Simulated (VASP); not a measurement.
Here is a VASP 6.6.1 calculation.

The input INCAR:

```
ALGO = Fast
DIPOL = 0.5 0.5 0.371
EDIFF = 1E-6
ENCUT = 520
GGA = PE
IDIPOL = 3
ISIF = 2
ISMEAR = 0
IVDW = 12
LASPH = True
LCHARG = False
LDIPOL = True
LREAL = False
LWAVE = False
NBANDS = 18
NELM = 100
PREC = Accurate
SIGMA = 0.05
```

KPOINTS

```
k-points
0
Gamma
  9 9 1
```

The input POSCAR:

```
AsP
1.0
    3.4237194663      0.0000000000      0.0000000000
   -1.7118597331      2.9650280332      0.0000000000
    0.0000000000      0.0000000000     20.1478163152
P As
2 2
Direct
    0.3333333333      0.6666666667      0.2890590259
    1.3333333333      0.6666666667      0.5180619156
    0.6666666667      0.3333333333      0.2233492667
    1.0000000000      1.0000000000      0.4523521564
```

Potentials or basis: VASP PAW PBE potentials, release 64 (P, As).

Run with:

```sh
$ cat potpaw_PBE.64/P/POTCAR potpaw_PBE.64/As/POTCAR > POTCAR
$ mpirun -np 1 vasp_std > vasp.out
```

Question: Predict the band gap on the k mesh.

Answer: 1.08 eV, indirect (least direct gap 1.76 eV).

Question: What does it give for the largest force?

Answer: 0.087 eV/Å.

Forces in eV/Å, atoms in the order of the input:
```
P    0.000  0.000  0.060
P    0.000  0.000  0.010
As   0.000  0.000  0.017
As   0.000  0.000 -0.087
```

Expect the measured gap to be larger: semilocal functionals such as PBE lack the derivative discontinuity.

The PBE+D3(BJ) single point behind this (4 atoms in its input) took 67 s of wall time on one MPI rank of AMD EPYC 7R13 (Zen 3). The host was shared with other jobs, which can slow a run.
